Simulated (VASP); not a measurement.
These are PBE GGA, VASP's PBE PAW potentials (set 64) (plane waves; VASP 6.6.1) values and carry that method's errors.

A VASP calculation is set up with these files.

File POSCAR:
```
Ir, (111) planes slid
1.0
  2.7152900000   0.0000000000   0.0000000000
 -1.3576450000   2.3515100000   0.0000000000
  1.1879390000   0.6858570000  19.9532250000
Ir
9
Direct
 -0.0000580000  -0.0000290000   0.0001000000
  0.6017940000   0.3008970000   0.1112110000
  0.2036450000   0.6018230000   0.2223220000
  0.8054970000   0.9027490000   0.3334330000
  0.4073490000   0.2036750000   0.4445440000
  0.0092010000   0.5046000000   0.5556560000
  0.6110530000   0.8055260000   0.6667670000
  0.2129050000   0.1064520000   0.7778780000
 -0.1852440000   0.4073780000   0.8889890000
```

INCAR:
```
# general
SYSTEM =Ir, (111) planes slid
PREC   =Normal
ENCUT  =400   # plane-wave cut-off (eV)
LREAL  =Auto
LASPH  =.True.   # aspherical one-centre terms
SYMPREC=1E-4

# electronic loop
EDIFF  =1E-5   # SCF stop (eV)
NELM   =100   # most electronic steps
NELMIN =4
ALGO   =Normal   # blocked Davidson
LMAXMIX=6   # l cut-off of mixed one-centre charges

# smearing
ISMEAR =1   # Methfessel-Paxton
SIGMA  =0.1

# functional
GGA    =PE   # PBE

# ions
IBRION =2   # conjugate gradients
NSW    =0   # most ionic steps
ISIF   =2   # forces and stress, cell fixed
EDIFFG =-0.03   # ionic stop

# output
LWAVE  =.True.
LCHARG =.False.
```

File KPOINTS:
```
Automatic mesh
0
Gamma
14 14 2
0 0 0
```

POTCAR, in this order: Ir (PBE.64 set). Program: vasp_std.

What VASP printed:

OSZICAR:
```
       N       E                     dE             d eps       ncg     rms          rms(c)
DAV:   1     0.799182864036E+03    0.79918E+03   -0.30225E+04 10952   0.137E+03
DAV:   2    -0.240743552683E+02   -0.82326E+03   -0.79430E+03 11096   0.481E+02
DAV:   3    -0.804673766385E+02   -0.56393E+02   -0.52924E+02 15040   0.119E+02
DAV:   4    -0.841281860932E+02   -0.36608E+01   -0.34447E+01 15384   0.277E+01
DAV:   5    -0.843023529418E+02   -0.17417E+00   -0.16813E+00 13656   0.429E+00    0.457E+01
DAV:   6    -0.809109965656E+02    0.33914E+01   -0.12956E+01 14968   0.241E+01    0.225E+01
DAV:   7    -0.196027683216E+03   -0.11512E+03   -0.65429E+02 21584   0.199E+02    0.122E+02
DAV:   8    -0.105505439242E+03    0.90522E+02   -0.20595E+02 17272   0.666E+01    0.510E+01
DAV:   9    -0.812348450447E+02    0.24271E+02   -0.81146E+01 18968   0.651E+01    0.173E+01
DAV:  10    -0.793139693094E+02    0.19209E+01   -0.29364E+01 17480   0.288E+01    0.564E+00
DAV:  11    -0.793875308795E+02   -0.73562E-01   -0.39755E+00 16528   0.123E+01    0.242E+00
DAV:  12    -0.793425773750E+02    0.44954E-01   -0.64752E-01 17800   0.587E+00    0.228E+00
DAV:  13    -0.793401612823E+02    0.24161E-02   -0.82874E-02 16680   0.223E+00    0.180E+00
DAV:  14    -0.793482233856E+02   -0.80621E-02   -0.94235E-02 18280   0.223E+00    0.203E+00
DAV:  15    -0.793360748488E+02    0.12149E-01   -0.14115E-01 19256   0.250E+00    0.106E+00
DAV:  16    -0.793352737702E+02    0.80108E-03   -0.99410E-03 16720   0.683E-01    0.818E-01
DAV:  17    -0.793346863961E+02    0.58737E-03   -0.14641E-03 15368   0.230E-01    0.543E-01
DAV:  18    -0.793335053501E+02    0.11810E-02   -0.14740E-03 17416   0.248E-01    0.349E-01
DAV:  19    -0.793330743358E+02    0.43101E-03   -0.44146E-04 17720   0.130E-01    0.268E-01
DAV:  20    -0.793327548904E+02    0.31945E-03   -0.35742E-04 15616   0.108E-01    0.179E-01
DAV:  21    -0.793325451975E+02    0.20969E-03   -0.51336E-04 17008   0.124E-01    0.756E-02
DAV:  22    -0.793325336084E+02    0.11589E-04   -0.60644E-05 11736   0.482E-02    0.730E-02
DAV:  23    -0.793325292518E+02    0.43565E-05   -0.43288E-06  7040   0.115E-02
   1 F= -.79332529E+02 E0= -.79331739E+02  d E =-.237173E-02
```

**OUTCAR**
```
------------------------ aborting loop because EDIFF is reached ----------------------------------------
  FORCE on cell =-STRESS in cart. coord.  units (eV):
  Direction    XX          YY          ZZ          XY          YZ          ZX
  --------------------------------------------------------------------------------------
  Total        8.0472214      7.9550306      7.8331599      0.0798389      0.2599079      0.4501739
  in kB      101.1999698    100.0405998     98.5079827      1.0040351      3.2685411      5.6612809
  external PRESSURE =      99.9161841 kB  Pullay stress =       0.0000000 kB
  volume of cell :      127.40
      direct lattice vectors                 reciprocal lattice vectors
     2.715290000  0.000000000  0.000000000     0.368284787  0.212629332 -0.029235032
    -1.357645000  2.351510000  0.000000000     0.000000000  0.425258664 -0.014617518
     1.187939000  0.685857000 19.953225000     0.000000000  0.000000000  0.050117212
 POSITION                                       TOTAL-FORCE (eV/Angst)
 -----------------------------------------------------------------------------------
      1.35765      2.35151      0.00200         0.331890      0.191617      0.373179
      1.35765      0.78384      2.21902        -0.052770     -0.030467      0.039253
     -0.00000      1.56767      4.43604         0.000326      0.000188     -0.064699
      1.35764      2.35151      6.65306         0.008169      0.004717     -0.007984
      1.35764      0.78384      8.87009         0.000000     -0.000000      0.000000
      0.00000      1.56767     11.08713        -0.008169     -0.004717      0.007984
      1.35765      2.35151     13.30415        -0.000326     -0.000188      0.064699
      1.35765      0.78384     15.52117         0.052770      0.030467     -0.039253
      2.71529      1.56767     17.73820        -0.331890     -0.191617     -0.373179
 -----------------------------------------------------------------------------------
    total drift:                               -0.000093     -0.000054      0.000596
  FREE ENERGIE OF THE ION-ELECTRON SYSTEM (eV)
  ---------------------------------------------------
  free  energy   TOTEN  =       -79.3325292518 eV

  energy  without entropy=      -79.3301575229  energy(sigma->0) =      -79.33173868
```
(Selected blocks of OUTCAR.)

The cell is a supercell, built from Ir (fcc). VASP warned that the highest band is occupied, so more bands are needed.
